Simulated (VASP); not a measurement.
# NiGe: structure and properties in VASP, part 5 of 9

What structure does NiGe take at this level, and what are its properties? The start is a cell from a database of measured crystal structures.

VASP 6.6.1; optB86b-vdW, DFT+U (Ni d 4 eV), spin-polarised from a ferromagnetic start; plane waves and PAW (Ni, Ge_d).

Still holding for the runs below: A U on the itinerant d states of such a compound is hard to justify; it moves the bands at the Fermi level.

So far, pressure (GPa): step 2 (full relaxation (optB86b-vdW + U)) -0.0324; step 3 (second relaxation) 0.00877; step 4 (single point with fields (optB86b-vdW + U)) -0.0112.

## 5. Band structure (optB86b-vdW + U)

Levels along the symmetry lines show where the bands peak and cross; KPOINTS_OPT computes them in the converged potential.

The input, INCAR:

```
SYSTEM = NiGe
PREC = Accurate
ENCUT = 410
EDIFF = 1E-06
NELM = 100
ISMEAR = 0
SIGMA = 0.05
LREAL = .FALSE.
ALGO = Normal
GGA = MK
AGGAC = 0
LUSE_VDW = .TRUE.
PARAM1 = 0.1234
PARAM2 = 1
LASPH = .TRUE.
NBANDS = 78
ISPIN = 2
MAGMOM = 1 1 1 1 0 0 0 0
LDAU = .TRUE.
LDAUTYPE = 2
LDAUL = 2 -1
LDAUU = 4 0
LDAUJ = 0 0
LDAUPRINT = 1
LMAXMIX = 4
LORBIT = 11
LWAVE = .FALSE.
LCHARG = .FALSE.
KPAR = 4
```

The input, POSCAR:

```
NiGe
1.0
    5.2469992178      0.0000000000      0.0000000000
    0.0000000000      3.4537825092      0.0000000000
    0.0000000000      0.0000000000      5.7191339554
Ni Ge
4 4
Direct
    0.9928711666      0.7500000000      0.1925411060
    0.0071288334      0.2500000000      0.8074588940
    0.5071288334      0.2500000000      0.6925411060
    0.4928711666      0.7500000000      0.3074588940
    0.8073138973      0.7500000000      0.5902874094
    0.1926861027      0.2500000000      0.4097125906
    0.6926861027      0.2500000000      0.0902874094
    0.3073138973      0.7500000000      0.9097125906
```

The input, KPOINTS:

```
Automatic mesh
0
Gamma
5 8 5
0 0 0
```

The input, KPOINTS_OPT:

```
Line mode
12
Line-mode
Reciprocal
  0.00000000   0.00000000   0.00000000 GAMMA
  0.00000000  -0.50000000   0.00000000 X

  0.00000000  -0.50000000   0.00000000 X
 -0.50000000  -0.50000000   0.00000000 S

 -0.50000000  -0.50000000   0.00000000 S
 -0.50000000   0.00000000   0.00000000 Y

 -0.50000000   0.00000000   0.00000000 Y
  0.00000000   0.00000000   0.00000000 GAMMA

  0.00000000   0.00000000   0.00000000 GAMMA
  0.00000000   0.00000000  -0.50000000 Z

  0.00000000   0.00000000  -0.50000000 Z
  0.00000000  -0.50000000  -0.50000000 U

  0.00000000  -0.50000000  -0.50000000 U
 -0.50000000  -0.50000000  -0.50000000 R

 -0.50000000  -0.50000000  -0.50000000 R
 -0.50000000   0.00000000  -0.50000000 T

 -0.50000000   0.00000000  -0.50000000 T
  0.00000000   0.00000000  -0.50000000 Z

 -0.50000000   0.00000000   0.00000000 Y
 -0.50000000   0.00000000  -0.50000000 T

  0.00000000  -0.50000000  -0.50000000 U
  0.00000000  -0.50000000   0.00000000 X

 -0.50000000  -0.50000000   0.00000000 S
 -0.50000000  -0.50000000  -0.50000000 R
```

The projector-augmented-wave data sets are Ni and Ge_d (PBE family, release 64).

Command:

```console
$ mpirun -np 4 vasp_std
```

Output:

```text
[... set-up lines as in an earlier step ...]
 entering main loop
       N       E                     dE             d eps       ncg     rms          rms(c)
DAV:   1     0.938481631297E+03    0.93848E+03   -0.30103E+04 18112   0.290E+03
DAV:   2     0.183305698272E+03   -0.75518E+03   -0.68077E+03 14040   0.685E+02
DAV:   3     0.158381340993E+01   -0.18172E+03   -0.17327E+03 14316   0.191E+02
DAV:   4    -0.107838410087E+02   -0.12368E+02   -0.12255E+02 15682   0.582E+01
DAV:   5    -0.110364293549E+02   -0.25259E+00   -0.25247E+00 15838   0.945E+00    0.191E+01
DAV:   6    -0.139559648229E+02   -0.29195E+01   -0.16549E+01 19144   0.458E+01    0.183E+01
DAV:   7    -0.960441646929E+01    0.43515E+01   -0.76790E+00 16006   0.328E+01    0.449E+00
DAV:   8    -0.963918397865E+01   -0.34768E-01   -0.55687E-01 18000   0.485E+00    0.249E+00
DAV:   9    -0.962889298028E+01    0.10291E-01   -0.15600E-01 15744   0.301E+00    0.923E-01
DAV:  10    -0.963143763572E+01   -0.25447E-02   -0.12827E-02 18134   0.989E-01    0.333E-01
DAV:  11    -0.963287016062E+01   -0.14325E-02   -0.63294E-03 15592   0.419E-01    0.149E-01
DAV:  12    -0.963324349009E+01   -0.37333E-03   -0.90362E-04 15842   0.240E-01    0.729E-02
DAV:  13    -0.963331231758E+01   -0.68827E-04   -0.19154E-04 15616   0.815E-02    0.354E-02
DAV:  14    -0.963331880086E+01   -0.64833E-05   -0.42744E-05 14888   0.346E-02    0.138E-02
DAV:  15    -0.963332077133E+01   -0.19705E-05   -0.38806E-06 12380   0.149E-02    0.428E-03
DAV:  16    -0.963332138261E+01   -0.61128E-06   -0.17949E-06 10526   0.696E-03
   1 F= -.96333214E+01 E0= -.96327947E+01  d E =-.105337E-02  mag=    -0.0003
 Start KPOINTS_OPT (optional k-point list driver)
k-point batch [1-45\144]
       N       E                     dE             ncg
DAV:   1     0.266990628604E+05   -0.57393E+05    18148
DAV:   2    -0.712755673031E+04   -0.33827E+05    14040
DAV:   3    -0.152118008619E+05   -0.80842E+04    14376
DAV:   4    -0.157552350982E+05   -0.54343E+03    15728
DAV:   5    -0.157667397699E+05   -0.11505E+02    15920
DAV:   6    -0.157671552794E+05   -0.41551E+00    20558
DAV:   7    -0.157671607550E+05   -0.54756E-02    16960
DAV:   8    -0.157671608920E+05   -0.13699E-03    20466
DAV:   9    -0.157671608934E+05   -0.13472E-05    10220
DAV:  10    -0.157671608937E+05   -0.29129E-06     9192
[...]
k-point batch [136-144\144]
       N       E                     dE             ncg
DAV:   1     0.793047368928E+05   -0.22449E+05     3546
DAV:   2     0.725359164347E+05   -0.67688E+04     2808
DAV:   3     0.709313783087E+05   -0.16045E+04     2920
DAV:   4     0.708257727117E+05   -0.10561E+03     3132
DAV:   5     0.708235568925E+05   -0.22158E+01     3344
DAV:   6     0.708234795309E+05   -0.77362E-01     4088
DAV:   7     0.708234783065E+05   -0.12244E-02     3536
DAV:   8     0.708234782819E+05   -0.24606E-04     3998
DAV:   9     0.708234782817E+05   -0.24491E-06     2048
```

It took 3.1 min on 4 MPI ranks of Intel Xeon 6975P-C (Granite Rapids), shared host; peak memory 3.2 GiB; 12 min of CPU time.

Parts of OUTCAR (step 5):

```text
   k-points           NKPTS =     45   k-points in BZ     NKDIM =     45   number of bands    NBANDS=     78

   NELECT =      96.0000    total number of electrons

atom =   1  type =  1  l = 2

 onsite density matrix

spin component  1

  0.8598 -0.0382 -0.0000  0.0000  0.0000
 -0.0382  0.8479  0.0000 -0.0000 -0.0000
 -0.0000  0.0000  0.8875  0.0245  0.0126
  0.0000 -0.0000  0.0245  0.8724  0.0210
  0.0000 -0.0000  0.0126  0.0210  0.8934

spin component  2

  0.8597 -0.0382 -0.0000  0.0000  0.0000
 -0.0382  0.8479  0.0000 -0.0000 -0.0000
 -0.0000  0.0000  0.8875  0.0245  0.0126
  0.0000 -0.0000  0.0245  0.8724  0.0210
  0.0000 -0.0000  0.0126  0.0210  0.8934

 occupancies and eigenvectors

  o =  0.8152  v =  0.0000  0.0000  0.0000  0.0000  0.0000  0.6506  0.7594  0.0000 -0.0000 -0.0000      0.0000  0.0000  0.0000  0.0000  0.0000  0.0000  0.0000  0.0000  0.0000  0.0000
  o =  0.8152  v =  0.6505  0.7595  0.0000 -0.0000 -0.0000  0.0000  0.0000  0.0000  0.0000  0.0000      0.0000  0.0000  0.0000  0.0000  0.0000  0.0000  0.0000  0.0000  0.0000  0.0000
  o =  0.8515  v =  0.0000  0.0000  0.0000  0.0000  0.0000  0.0000 -0.0000  0.4744 -0.8357  0.2765      0.0000  0.0000  0.0000  0.0000  0.0000  0.0000  0.0000  0.0000  0.0000  0.0000
  o =  0.8516  v =  0.0000 -0.0000  0.4745 -0.8357  0.2764  0.0000  0.0000  0.0000  0.0000  0.0000      0.0000  0.0000  0.0000  0.0000  0.0000  0.0000  0.0000  0.0000  0.0000  0.0000
  o =  0.8784  v =  0.0000  0.0000  0.0000  0.0000  0.0000  0.0000 -0.0000  0.6621  0.1318 -0.7377      0.0000  0.0000  0.0000  0.0000  0.0000  0.0000  0.0000  0.0000  0.0000  0.0000
  o =  0.8784  v =  0.0000 -0.0000  0.6621  0.1320 -0.7377  0.0000  0.0000  0.0000  0.0000  0.0000      0.0000  0.0000  0.0000  0.0000  0.0000  0.0000  0.0000  0.0000  0.0000  0.0000
  o =  0.8925  v =  0.0000  0.0000  0.0000  0.0000  0.0000 -0.7594  0.6506  0.0000 -0.0000 -0.0000      0.0000  0.0000  0.0000  0.0000  0.0000  0.0000  0.0000  0.0000  0.0000  0.0000
  o =  0.8925  v = -0.7595  0.6505  0.0000 -0.0000 -0.0000  0.0000  0.0000  0.0000  0.0000  0.0000      0.0000  0.0000  0.0000  0.0000  0.0000  0.0000  0.0000  0.0000  0.0000  0.0000
  o =  0.9233  v =  0.0000  0.0000  0.0000  0.0000  0.0000  0.0000 -0.0000 -0.5801 -0.5331 -0.6159      0.0000  0.0000  0.0000  0.0000  0.0000  0.0000  0.0000  0.0000  0.0000  0.0000
  o =  0.9233  v =  0.0000 -0.0000 -0.5800 -0.5331 -0.6160  0.0000  0.0000  0.0000  0.0000  0.0000      0.0000  0.0000  0.0000  0.0000  0.0000  0.0000  0.0000  0.0000  0.0000  0.0000

atom =   2  type =  1  l = 2

 onsite density matrix

spin component  1

  0.8598 -0.0382  0.0000  0.0000  0.0000
 -0.0382  0.8479  0.0000  0.0000 -0.0000
  0.0000  0.0000  0.8875  0.0245  0.0126
  0.0000  0.0000  0.0245  0.8724  0.0210
  0.0000 -0.0000  0.0126  0.0210  0.8934

spin component  2

  0.8597 -0.0382  0.0000  0.0000  0.0000
 -0.0382  0.8479  0.0000  0.0000 -0.0000
  0.0000  0.0000  0.8875  0.0245  0.0126
  0.0000  0.0000  0.0245  0.8724  0.0210
  0.0000 -0.0000  0.0126  0.0210  0.8934

 occupancies and eigenvectors

  o =  0.8152  v =  0.0000  0.0000  0.0000  0.0000  0.0000  0.6506  0.7594 -0.0000 -0.0000 -0.0000      0.0000  0.0000  0.0000  0.0000  0.0000  0.0000  0.0000  0.0000  0.0000  0.0000
  o =  0.8152  v =  0.6505  0.7595 -0.0000 -0.0000 -0.0000  0.0000  0.0000  0.0000  0.0000  0.0000      0.0000  0.0000  0.0000  0.0000  0.0000  0.0000  0.0000  0.0000  0.0000  0.0000
  o =  0.8515  v =  0.0000  0.0000  0.0000  0.0000  0.0000  0.0000 -0.0000 -0.4744  0.8357 -0.2765      0.0000  0.0000  0.0000  0.0000  0.0000  0.0000  0.0000  0.0000  0.0000  0.0000
  o =  0.8516  v =  0.0000 -0.0000 -0.4745  0.8357 -0.2764  0.0000  0.0000  0.0000  0.0000  0.0000      0.0000  0.0000  0.0000  0.0000  0.0000  0.0000  0.0000  0.0000  0.0000  0.0000
  o =  0.8784  v =  0.0000  0.0000  0.0000  0.0000  0.0000  0.0000  0.0000  0.6621  0.1318 -0.7377      0.0000  0.0000  0.0000  0.0000  0.0000  0.0000  0.0000  0.0000  0.0000  0.0000
[...]
o =  0.8152  v = -0.6505  0.7595  0.0000  0.0000  0.0000  0.0000  0.0000  0.0000  0.0000  0.0000      0.0000  0.0000  0.0000  0.0000  0.0000  0.0000  0.0000  0.0000  0.0000  0.0000
  o =  0.8515  v =  0.0000  0.0000  0.0000  0.0000  0.0000  0.0000  0.0000 -0.4744 -0.8357 -0.2765      0.0000  0.0000  0.0000  0.0000  0.0000  0.0000  0.0000  0.0000  0.0000  0.0000
  o =  0.8516  v =  0.0000  0.0000 -0.4745 -0.8357 -0.2764  0.0000  0.0000  0.0000  0.0000  0.0000      0.0000  0.0000  0.0000  0.0000  0.0000  0.0000  0.0000  0.0000  0.0000  0.0000
  o =  0.8784  v =  0.0000  0.0000  0.0000  0.0000  0.0000  0.0000 -0.0000 -0.6621  0.1318  0.7377      0.0000  0.0000  0.0000  0.0000  0.0000  0.0000  0.0000  0.0000  0.0000  0.0000
  o =  0.8784  v =  0.0000 -0.0000 -0.6621  0.1320  0.7377  0.0000  0.0000  0.0000  0.0000  0.0000      0.0000  0.0000  0.0000  0.0000  0.0000  0.0000  0.0000  0.0000  0.0000  0.0000
  o =  0.8925  v =  0.0000  0.0000  0.0000  0.0000  0.0000 -0.7594 -0.6506 -0.0000 -0.0000 -0.0000      0.0000  0.0000  0.0000  0.0000  0.0000  0.0000  0.0000  0.0000  0.0000  0.0000
  o =  0.8925  v = -0.7595 -0.6505 -0.0000 -0.0000 -0.0000  0.0000  0.0000  0.0000  0.0000  0.0000      0.0000  0.0000  0.0000  0.0000  0.0000  0.0000  0.0000  0.0000  0.0000  0.0000
  o =  0.9233  v =  0.0000  0.0000  0.0000  0.0000  0.0000  0.0000 -0.0000  0.5801 -0.5331  0.6159      0.0000  0.0000  0.0000  0.0000  0.0000  0.0000  0.0000  0.0000  0.0000  0.0000
  o =  0.9233  v =  0.0000 -0.0000  0.5800 -0.5331  0.6160  0.0000  0.0000  0.0000  0.0000  0.0000      0.0000  0.0000  0.0000  0.0000  0.0000  0.0000  0.0000  0.0000  0.0000  0.0000

 E-fermi :   8.9505

 k-point     2 :       0.2000    0.0000    0.0000
  band No.  band energies     occupation
    ...
     44       6.8647      1.00000
     45       6.9316      1.00000
     46       7.3303      1.00000
     47       8.0528      1.00000
     48       8.6410      1.00000
     49      10.2810      0.00000
     50      10.9704      0.00000
     51      12.7015      0.00000
     52      13.0664      0.00000
     53      13.1196      0.00000
    ...

 k-point     3 :       0.4000    0.0000    0.0000
  band No.  band energies     occupation
    ...
     42       6.5203      1.00000
     43       6.8152      1.00000
     44       6.8318      1.00000
     45       6.8569      1.00000
     46       6.9693      1.00000
     47       9.0389      0.00618
     48       9.8192      0.00000
     49      10.8858      0.00000
     50      11.2660      0.00000
     51      11.8071      0.00000
    ...

Total vdW correction in eV:     16.8387743

  Total        0.0009481      0.0358645     -0.0437048     -0.0000000      0.0000000      0.0000000
  in kB        0.0146558      0.5544199     -0.6756217     -0.0000000      0.0000000      0.0000000
  external PRESSURE =      -0.0355153 kB  Pullay stress =       0.0000000 kB

 POSITION                                       TOTAL-FORCE (eV/Angst)
 -----------------------------------------------------------------------------------
      5.20959      2.59034      1.10117        -0.003189     -0.000000     -0.004716
      0.03740      0.86345      4.61797         0.003189     -0.000000      0.004716
      2.66090      0.86345      3.96074         0.003189     -0.000000     -0.004716
      2.58609      2.59034      1.75840        -0.003189     -0.000000      0.004716
      4.23598      2.59034      3.37593         0.002729     -0.000000     -0.001678
      1.01102      0.86345      2.34320        -0.002729      0.000000      0.001678
      3.63452      0.86345      0.51637        -0.002729      0.000000     -0.001678
      1.61248      2.59034      5.20277         0.002729     -0.000000      0.001678
 -----------------------------------------------------------------------------------
    total drift:                                0.000000     -0.000000     -0.000000

  FREE ENERGIE OF THE ION-ELECTRON SYSTEM (eV)
  ---------------------------------------------------
  free  energy   TOTEN  =        -9.6333213826 eV

  energy  without entropy=       -9.6322680095  energy(sigma->0) =       -9.63279470

Total vdW correction in eV:     16.8388625

 magnetization (x)
# of ion       s       p       d       tot
------------------------------------------
    1        0.000   0.000  -0.000  -0.000
    2        0.000   0.000  -0.000  -0.000
    3        0.000   0.000  -0.000  -0.000
    4        0.000   0.000  -0.000  -0.000
    5        0.000   0.000   0.000   0.000
    6        0.000   0.000   0.000   0.000
    7        0.000   0.000   0.000   0.000
    8        0.000   0.000   0.000   0.000
--------------------------------------------------
tot          0.000   0.000  -0.000  -0.000

[... 14 parts as in an earlier step ...]

[... 7 further parts left out ...]
```

Spin-orbit coupling is off here; it would split degenerate levels.

This step gave:

| Item | Value |
| --- | --- |
| bands | 78 |
| pressure | -0.003552 GPa |

Both spin channels agree. Electronic bands along the path, in eV, zero at the Fermi level; # counts the bands kept:

| point | #24 | #25 | #26 | #27 | #28 | #29 | #30 | #31 |
| --- | --- | --- | --- | --- | --- | --- | --- | --- |
| Γ | -1.79 | -1.31 | -1.11 | -0.88 | 0.67 | 0.99 | 3.99 | 4.27 |
| 0.45 of the way | -1.99 | -1.19 | -0.80 | -0.75 | 0.65 | 1.07 | 1.25 | 1.35 |
| X | -2.07 | -2.07 | -1.29 | -1.29 | -0.76 | -0.76 | 2.22 | 2.22 |
| 0.45 of the way | -1.87 | -1.87 | -1.51 | -1.51 | -0.17 | -0.17 | 1.05 | 1.05 |
| S | -1.65 | -1.65 | -1.65 | -1.65 | 0.23 | 0.23 | 0.23 | 0.23 |
| 0.45 of the way | -1.56 | -1.56 | -1.23 | -1.23 | 1.20 | 1.20 | 1.55 | 1.55 |
| Y | -2.07 | -2.07 | 0.97 | 0.97 | 1.57 | 1.57 | 3.34 | 3.34 |
| 0.55 of the way | -2.06 | -1.68 | -0.82 | -0.17 | 1.49 | 2.27 | 3.58 | 3.93 |
| Γ | -1.79 | -1.31 | -1.11 | -0.88 | 0.67 | 0.99 | 3.99 | 4.27 |
| 0.45 of the way | -1.62 | -1.43 | -1.07 | -0.29 | 1.28 | 1.39 | 2.77 | 3.64 |
| Z | -1.38 | -1.38 | -0.24 | -0.24 | 1.11 | 1.11 | 2.77 | 2.77 |
| 0.45 of the way | -1.44 | -1.44 | -0.96 | -0.96 | 0.27 | 0.27 | 2.65 | 2.65 |
| U | -2.01 | -2.01 | -1.81 | -1.81 | 0.43 | 0.43 | 0.66 | 0.66 |
| 0.45 of the way | -2.03 | -2.03 | -2.01 | -2.01 | 1.29 | 1.29 | 1.42 | 1.42 |
| R | -2.01 | -2.01 | -2.01 | -2.01 | 2.67 | 2.67 | 2.67 | 2.67 |
| 0.55 of the way | -0.69 | -0.69 | -0.12 | -0.12 | 0.50 | 0.50 | 1.48 | 1.48 |
| T | -0.77 | -0.77 | 0.84 | 0.84 | 2.64 | 2.64 | 2.67 | 2.67 |
| 0.45 of the way | -0.83 | -0.83 | -0.07 | -0.07 | 1.68 | 1.68 | 2.33 | 2.33 |
| Z | -1.38 | -1.38 | -0.24 | -0.24 | 1.11 | 1.11 | 2.77 | 2.77 |
| jump to Y | -2.07 | -2.07 | 0.97 | 0.97 | 1.57 | 1.57 | 3.34 | 3.34 |
| 0.45 of the way | -1.75 | -1.75 | 1.07 | 1.07 | 1.86 | 1.86 | 2.86 | 2.86 |
| T | -0.77 | -0.77 | 0.84 | 0.84 | 2.64 | 2.64 | 2.67 | 2.67 |
| jump to U | -2.01 | -2.01 | -1.81 | -1.81 | 0.43 | 0.43 | 0.66 | 0.66 |
| 0.55 of the way | -2.01 | -2.01 | -1.54 | -1.54 | -0.42 | -0.42 | 1.29 | 1.29 |
| X | -2.07 | -2.07 | -1.29 | -1.29 | -0.76 | -0.76 | 2.22 | 2.22 |
| jump to S | -1.65 | -1.65 | -1.65 | -1.65 | 0.23 | 0.23 | 0.23 | 0.23 |

Of the projections kept (Ni, Ge), the largest for each band there; the rest of the weight can lie on other orbitals:

| point | #24 | #25 | #26 | #27 | #28 | #29 | #30 | #31 |
| --- | --- | --- | --- | --- | --- | --- | --- | --- |
| Γ | Ni 0.66 | Ni 0.83 | Ni 0.89 | Ge 0.63 | Ni 0.72 | Ni 0.71 | Ge 0.66 | Ge 0.65 |
| X | Ni 0.83 | Ni 0.83 | Ni 0.72 | Ni 0.72 | Ni 0.90 | Ni 0.90 | Ni 0.52 | Ni 0.52 |
| S | Ni 0.88 | Ni 0.88 | Ni 0.88 | Ni 0.88 | Ni 0.77 | Ni 0.77 | Ni 0.77 | Ni 0.77 |
| Y | Ni 0.99 | Ni 0.99 | Ni 0.55 | Ni 0.55 | Ni 0.51 | Ni 0.51 | Ge 0.60 | Ge 0.60 |
| Γ | Ni 0.66 | Ni 0.83 | Ni 0.89 | Ge 0.63 | Ni 0.72 | Ni 0.71 | Ge 0.66 | Ge 0.65 |
| Z | Ni 0.83 | Ni 0.83 | Ni 0.72 | Ni 0.72 | Ni 0.50 | Ni 0.50 | Ge 0.57 | Ge 0.57 |

There is no gap at this level.

[end of part 5 of 9]

[Lines on the potential files, build, host, timing and source positions are cut from VASP's logs without a mark.]

[Logs are printed without paths, hosts, clocks, repeated set-up lines and the standing remarks that a program may print on its own settings, such as how far it seeks lower states.]

[Hosts, paths, dates, database ids (printed as entryN), source tags and the programs' standing remarks are cut or masked in the printed files.]

[A measured line is paired with the nearest computed mode of its activity, which favours agreement.]

[In band tables of VASP the shares of atoms and orbitals are scaled to a sum of 1 inside the atoms' spheres.]
